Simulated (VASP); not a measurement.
# Ti2MnGeS4 (I-42m) in VASP: single point with r2SCAN

Aim: the single point of Ti2MnGeS4 with r2SCAN.

All numbers are computed with VASP 6.6.1; they aren't measurements. Logs are shortened: lines on timing, memory, paths and dates and some standing lists are left out, and cuts for length are marked.

## (1) The crystal as given

Symmetry: I-42m, No. 121, tetragonal system. Conventional cell: a = 5.396 Å, b = 5.396 Å, c = 10.574 Å, α = 90.00°, β = 90.00°, γ = 90.00°. Mn (site symmetry -42m) has 4 S at 2.44 Å as nearest neighbours. Ge (site symmetry -42m) is surrounded by 4 S at 2.19 Å. Around Ti (site symmetry -4) lie 4 S at 2.34 Å. Around S (site symmetry m) lie 1 Ge at 2.19 Å and 2 Ti at 2.34 Å and 1 Mn at 2.44 Å.

The cell was built by a generator and needn't be a form met in nature.

## (2) Single point, r2SCAN

POSCAR

```
Ti2MnGeS4
1.0
    0.0000000000      5.3961254100      0.0000000000
    5.3961254100      0.0000000000      0.0000000000
    2.6980627100      2.6980627100     -5.2870626800
Mn Ge Ti S
1 1 2 4
Direct
    0.0000000000      0.0000000000      0.0000000000
    0.5000000000      0.5000000000      0.0000000000
    0.7500000000      0.2500000000      0.5000000000
    0.2500000000      0.7500000000      0.5000000000
    0.3931000000      0.3931000000      0.7534000000
    0.6069000000      0.1465000000      0.2466000000
    0.8535000000      0.8535000000      0.7534000000
    0.1465000000      0.6069000000      0.2466000000
```

INCAR.step1

```
SYSTEM = Ti2MnGeS4
PREC     = Accurate       ! precision mode
ENCUT    = 520            ! plane-wave cutoff, eV
ISMEAR   = -5             ! smearing method
SIGMA    = 0.1            ! smearing width, eV
LREAL    = .False.        ! projectors in reciprocal space
LASPH    = .True.         ! aspherical terms in the spheres
NELM     = 100            ! most SCF steps
LMAXMIX  = 4              ! l up to which the mixer works
GGA      = PE             ! functional
ALGO     = Normal         ! electronic algorithm
EDIFF    = 1E-4           ! SCF threshold, eV
LWAVE    = .True.         ! write WAVECAR
LCHARG   = .False.        ! write CHGCAR
```

INCAR.step2

```
SYSTEM = Ti2MnGeS4
PREC     = Accurate       ! precision mode
ENCUT    = 520            ! plane-wave cutoff, eV
EDIFF    = 1E-6           ! SCF threshold, eV
ISMEAR   = -5             ! smearing method
SIGMA    = 0.1            ! smearing width, eV
LREAL    = .False.        ! projectors in reciprocal space
LASPH    = .True.         ! aspherical terms in the spheres
NELM     = 100            ! most SCF steps
ALGO     = Normal         ! electronic algorithm
ISIF     = 2              ! what is computed and relaxed
LWAVE    = .False.        ! write WAVECAR
LCHARG   = .False.        ! write CHGCAR
LMAXMIX  = 4              ! l up to which the mixer works
METAGGA  = R2SCAN         ! meta-GGA
LMIXTAU  = .True.       
LORBIT   = 11             ! projections on sites
ISTART   = 1
```

KPOINTS

```
regular mesh
0
Gamma
  5 5 5
  0 0 0
```

Potentials or basis: VASP PAW PBE potentials, release 64 (Mn_pv, Ge_d, Ti_sv, S).

Launch:

```sh
> cat potpaw_PBE.64/Mn_pv/POTCAR potpaw_PBE.64/Ge_d/POTCAR potpaw_PBE.64/Ti_sv/POTCAR potpaw_PBE.64/S/POTCAR > POTCAR
> cp INCAR.step1 INCAR
> mpirun -np 1 vasp_std > vasp.out
> cp INCAR.step2 INCAR
> mpirun -np 1 vasp_std > vasp.out
```

OUTCAR:

```text
SYSTEM = Ti2MnGeS4
   PREC = Accurate
   ENCUT = 520
   EDIFF = 1E-6
   ISMEAR = -5
   LREAL = .False.
   LASPH = .True.
   NELM = 100
   ISIF = 2
   METAGGA = R2SCAN
   LORBIT = 11
   ISTART = 1

 ion  position               nearest neighbor table
   1  0.000  0.000  0.000-   5 2.44   6 2.44   8 2.44   7 2.44
   2  0.500  0.500  0.000-   7 2.19   6 2.19   8 2.19   5 2.19
   3  0.750  0.250  0.500-   8 2.34   7 2.34   5 2.34   6 2.34
   4  0.250  0.750  0.500-   6 2.34   7 2.34   5 2.34   8 2.34
   5  0.393  0.393  0.753-   2 2.19   3 2.34   4 2.34   1 2.44
   6  0.607  0.147  0.247-   2 2.19   4 2.34   3 2.34   1 2.44
   7  0.853  0.853  0.753-   2 2.19   3 2.34   4 2.34   1 2.44
   8  0.147  0.607  0.247-   2 2.19   3 2.34   4 2.34   1 2.44

  LATTYP: Found a body centered tetragonal cell.
 ALAT       =     5.3961254100
 C/A-ratio  =     1.9595773924

  Lattice vectors:

 A1 = (  -2.6980627100,   2.6980627000,   5.2870626800)
 A2 = (   2.6980627000,  -2.6980627100,   5.2870626800)
 A3 = (   2.6980627100,   2.6980627100,  -5.2870626800)

Analysis of symmetry for initial positions (statically):
=====================================================================
 Subroutine PRICEL returns:
 Original cell was already a primitive cell.

 Routine SETGRP: Setting up the symmetry group for a
 body centered tetragonal supercell.

 Subroutine GETGRP returns: Found  8 space group operations
 (whereof  8 operations were pure point group operations)
 out of a pool of 16 trial point group operations.

The static configuration has the point symmetry D_2d.

Analysis of symmetry for dynamics (positions and initial velocities):
=====================================================================
 Subroutine PRICEL returns:
 Original cell was already a primitive cell.

 Routine SETGRP: Setting up the symmetry group for a
 body centered tetragonal supercell.

 Subroutine GETGRP returns: Found  8 space group operations
 (whereof  8 operations were pure point group operations)
 out of a pool of 16 trial point group operations.

The dynamic configuration has the point symmetry D_2d.

 Subroutine INISYM returns: Found  8 space group operations
 (whereof  8 operations are pure point group operations),
 and found     1 'primitive' translations

----------------------------------------------------------------------------------------

                                     Primitive cell

  volume of cell :     153.9496

  direct lattice vectors                    reciprocal lattice vectors
     0.000000000  5.396125410  0.000000000     0.000000000  0.185318154  0.094570470
     5.396125410  0.000000000  0.000000000     0.185318154  0.000000000  0.094570470
     2.698062710  2.698062710 -5.287062680     0.000000000  0.000000000 -0.189140939

  length of vectors
     5.396125410  5.396125410  6.520131636     0.208053820  0.208053820  0.189140939

  position of ions in fractional coordinates (direct lattice)
     0.000000000  0.000000000  0.000000000
     0.500000000  0.500000000  0.000000000
     0.750000000  0.250000000  0.500000000
     0.250000000  0.750000000  0.500000000
     0.393100000  0.393100000  0.753400000
     0.606900000  0.146500000  0.246600000
     0.853500000  0.853500000  0.753400000
     0.146500000  0.606900000  0.246600000

  ion indices of the primitive-cell ions
   primitive index   ion index
                 1           1
                 2           2
                 3           3
                 4           4
                 5           5
                 6           6
                 7           7
                 8           8

----------------------------------------------------------------------------------------

 KPOINTS: regular mesh

Automatic generation of k-mesh.
 Grid dimensions read from file:
 generate k-points for:    5    5    5

 Generating k-lattice:

  Cartesian coordinates                     Fractional coordinates (reciprocal lattice)
     0.000000000  0.037063631  0.018914094     0.200000000  0.000000000  0.000000000
     0.037063631  0.000000000  0.018914094     0.000000000  0.200000000  0.000000000
     0.000000000  0.000000000 -0.037828188     0.000000000  0.000000000  0.200000000

  Length of vectors
     0.041610764  0.041610764  0.037828188

  Shift w.r.t. Gamma in fractional coordinates (k-lattice)
     0.000000000  0.000000000  0.000000000

 TETIRR: Found    161 inequivalent tetrahedra from      750

 Subroutine IBZKPT returns following result:
 ===========================================

 Found     18 irreducible k-points:

 Following reciprocal coordinates:
            Coordinates               Weight
  0.000000  0.000000  0.000000      1.000000
  0.200000  0.000000  0.000000      8.000000
  0.400000  0.000000 -0.000000      8.000000
  0.200000  0.200000  0.000000      8.000000
  0.400000  0.200000 -0.000000     16.000000
 -0.400000  0.200000  0.000000     16.000000
[... 10 lines left out ...]
  0.000000  0.000000  0.400000      2.000000
 -0.200000  0.000000  0.400000      4.000000
   k-points           NKPTS =     18   k-points in BZ     NKDIM =     18   number of bands    NBANDS=     45
   number of dos      NEDOS =    301   number of ions     NIONS =      8
   total plane-waves  NPLWV =  76800
   dimension x,y,z NGX =    40 NGY =   40 NGZ =   48
   dimension x,y,z NGXF=    80 NGYF=   80 NGZF=   96
   ions per type =               1   1   2   4
   NGX,Y,Z   is equivalent  to a cutoff of  12.32, 12.32, 12.24 a.u.
   NGXF,Y,Z  is equivalent  to a cutoff of  24.65, 24.65, 24.48 a.u.
 SYSTEM =  Ti2MnGeS4
   PREC   = accura    normal or accurate (medium, high low for compatibility)
   ISTART =      1    job   : 0-new  1-cont  2-samecut
   ICHARG =      0    charge: 1-file 2-atom 10-const
   ISPIN  =      1    spin polarized calculation?
   LNONCOLLINEAR =      F non collinear calculations
   LSORBIT =      F    spin-orbit coupling
   LASPH  =      T    aspherical Exc in radial PAW
   ENCUT  =  520.0 eV  38.22 Ry    6.18 a.u.  10.03 10.03 12.12*2*pi/ulx,y,z
   NELM   =    100;   NELMIN=  2; NELMDL=  0     # of ELM steps
   EDIFF  = 0.1E-05   stopping-criterion for ELM
   LREAL  =      F    real-space projection
   EDIFFG = 0.1E-04   stopping-criterion for IOM
   NSW    =      0    number of steps for IOM
   IBRION =     -1    ionic relax: 0-MD 1-quasi-New 2-CG
   NFREE  =      0    steps in history (QN), initial steepest desc. (CG)
   ISIF   =      2    stress and relaxation
   ISYM   =      2    0-nonsym 1-usesym 2-fastsym
   POTIM  = 0.5000    time-step for ionic-motion
   TEBEG  =    0.0;   TEEND  =   0.0 temperature during run
   PSTRESS=    0.0 pullay stress
   NELECT =      75.0000    total number of electrons
   NUPDOWN=      -1.0000    fix difference up-down
   EMIN   =  10.00;   EMAX   =-10.00  energy-range for DOS
   EFERMI =   0.00;   METHOD = LEGACY
   ISMEAR =    -5;   SIGMA  =   0.10  broadening in eV -4-tet -1-fermi 0-gaus
   EFERMI_NEDOS =   21; number of points for ismear=-14 and -15
   IALGO  =     38    algorithm
   IMIX   =      4    mixing-type and parameters
     AMIX     =   0.40;   BMIX     =  1.00
     AMIX_MAG =   1.60;   BMIX_MAG =  1.00
  volume/ion in A,a.u.               =      19.24       129.86
  Fermi-wavevector in a.u.,A,eV,Ry     =   1.288158  2.434265 22.576835  1.659351
  Thomas-Fermi vector in A             =   2.420129
   LORBIT       =     11    0 simple, 1 ext, 2 COOP (PROOUT), +10 PAW based schemes
   METAGGA = R2SCAN    functional components
   LHFCALC =     F    Hartree Fock is set to
   AEXX    =    0.0000 exact exchange contribution
   IVDW    =     0    specifies the selected vdW correction
   LEPSILON=     F    determine dielectric tensor
   LRPA    =     F    only Hartree local field effects (RPA)
 non-spin polarized calculation
 Fermi weights with tetrahedron method with Bloechl corrections
  energy-cutoff  :      520.00
  volume of cell :      153.95
 maximum number of plane-waves:      4158
   NGX = 21   NGY = 21   NGZ = 25

 number of electron      75.0000007 magnetization

 Free energy of the ion-electron system (eV)
  ---------------------------------------------------
  ext. energy  EPLUGINS =         0.00000000
  ---------------------------------------------------
  free energy    TOTEN  =       -89.09104903 eV

  energy without entropy =      -89.09104903  energy(sigma->0) =      -89.09104903

 E-fermi :   6.7210     XC(G=0): -10.7998

 val. band max:        6.7265296742   @ k =  -0.4000   0.0000   0.2000
 cond. band min:       6.6631342990   @ k =  -0.4000   0.4000   0.0000
 fundamental gap:     -0.0633953752
 Fermi energy:         6.7209571451

 k-point     1 :       0.0000    0.0000    0.0000
  band No.  band energies     occupation
      1     -53.1556      2.00000
      2     -53.1524      2.00000
      3     -42.5278      2.00000
      4     -42.5278      2.00000
      5     -42.4871      2.00000
      6     -28.4837      2.00000
[... 37 lines left out ...]
     44       7.8331      0.00000
     45       8.1222      0.00000

 k-point     2 :       0.2000    0.0000    0.0000
  band No.  band energies     occupation
      1     -53.1553      2.00000
      2     -53.1527      2.00000
      3     -42.5278      2.00000
      4     -42.5278      2.00000
      5     -42.4872      2.00000
      6     -28.4827      2.00000
[... 760 lines left out ...]
 k-point    18 :      -0.2000    0.0000    0.4000
  band No.  band energies     occupation
      1     -53.1553      2.00000
      2     -53.1527      2.00000
      3     -42.5278      2.00000
      4     -42.5278      2.00000
      5     -42.4871      2.00000
      6     -28.4832      2.00000
[... 37 lines left out ...]
     44       8.0958      0.00000
     45       8.1850      0.00000

------------------------ aborting loop because EDIFF is reached ----------------------------------------

  FORCE on cell =-STRESS in cart. coord.  units (eV):
  Direction    XX          YY          ZZ          XY          YZ          ZX
  --------------------------------------------------------------------------------------
  -------------------------------------------------------------------------------------
  Total       -0.3176793     -0.3176793      2.4607238      0.0000000     -0.0000000     -0.0000000
  in kB       -3.3061376     -3.3061376     25.6091356      0.0000000     -0.0000000     -0.0000000
  external PRESSURE =       6.3322868 kB  Pullay stress =       0.0000000 kB

 VOLUME and BASIS-vectors are now :
 -----------------------------------------------------------------------------
  energy-cutoff  :      520.00
  volume of cell :      153.95
      direct lattice vectors                 reciprocal lattice vectors
     0.000000000  5.396125410  0.000000000     0.000000000  0.185318154  0.094570470
     5.396125410  0.000000000  0.000000000     0.185318154  0.000000000  0.094570470
     2.698062710  2.698062710 -5.287062680     0.000000000  0.000000000 -0.189140939

 POSITION                                       TOTAL-FORCE (eV/Angst)
 -----------------------------------------------------------------------------------
      0.00000      0.00000      0.00000        -0.000000      0.000000      0.000000
      2.69806      2.69806      0.00000        -0.000000      0.000000      0.000000
      2.69806      5.39613     -2.64353        -0.000000      0.000000      0.000000
      5.39613      2.69806     -2.64353        -0.000000      0.000000      0.000000
      4.15394      4.15394     -3.98327        -1.662435     -1.662435     -0.123506
      1.45587      3.94025     -1.30379        -1.662435      1.662435      0.123506
      6.63831      6.63831     -3.98327         1.662435      1.662435     -0.123506
      3.94025      1.45587     -1.30379         1.662435     -1.662435      0.123506
 -----------------------------------------------------------------------------------
    total drift:                               -0.000230     -0.000230      0.000059

  FREE ENERGIE OF THE ION-ELECTRON SYSTEM (eV)
  ---------------------------------------------------
  free  energy   TOTEN  =       -89.0910490344 eV

  energy  without entropy=      -89.0910490344  energy(sigma->0) =      -89.09104903

 total charge

# of ion       s       p       d       tot
------------------------------------------
    1        0.208   6.152   5.208  11.568
    2        1.180   1.206  10.193  12.579
    3        2.169   6.130   1.974  10.273
    4        2.169   6.130   1.974  10.273
    5        1.311   2.463   0.000   3.774
    6        1.311   2.463   0.000   3.774
    7        1.311   2.463   0.000   3.774
    8        1.311   2.463   0.000   3.774
--------------------------------------------------
tot         10.972  29.470  19.349  59.791
```

It took 7.9 min on 1 thread of Intel Xeon Platinum 8488C (Sapphire Rapids), shared host; peak memory 0.37 GiB.

Results:

- Free energy: -89.0910 eV
- Pressure: 0.6 GPa
- Largest force: 2.354 eV/Å
- Band gap on the k mesh: none (metal or under the smearing width)
- Valence electrons inside the program's atomic spheres: Mn 11.57; Ge 12.58; Ti 10.27; S 3.77

Forces in eV/Å, atoms in the order of the input:
```
Mn   0.000  0.000  0.000
Ge   0.000  0.000  0.000
Ti   0.000  0.000  0.000
Ti   0.000  0.000  0.000
S   -1.662 -1.662 -0.124
S   -1.662  1.662  0.124
S    1.662  1.662 -0.124
S    1.662 -1.662  0.124
```

Levels at points of the mesh, in eV from the Fermi level:
```
           k point  band 35  band 36  band 37  band 38  band 39  band 40
(0.00, 0.00, 0.00)    -0.73    -0.73    -0.49    -0.01     0.67     0.69
```

Caveat: the PAW data sets were made with another functional, which shifts forces and pressure a little; the run has no spin polarisation; semilocal functionals often make such compounds metallic where correlation or magnetic order opens a gap, which also shifts bond lengths; tetrahedron occupations give inexact forces and stress in metals. With open d or f shells a metallic result of r2SCAN can be an artefact of self-interaction; +U or a hybrid may open a gap.
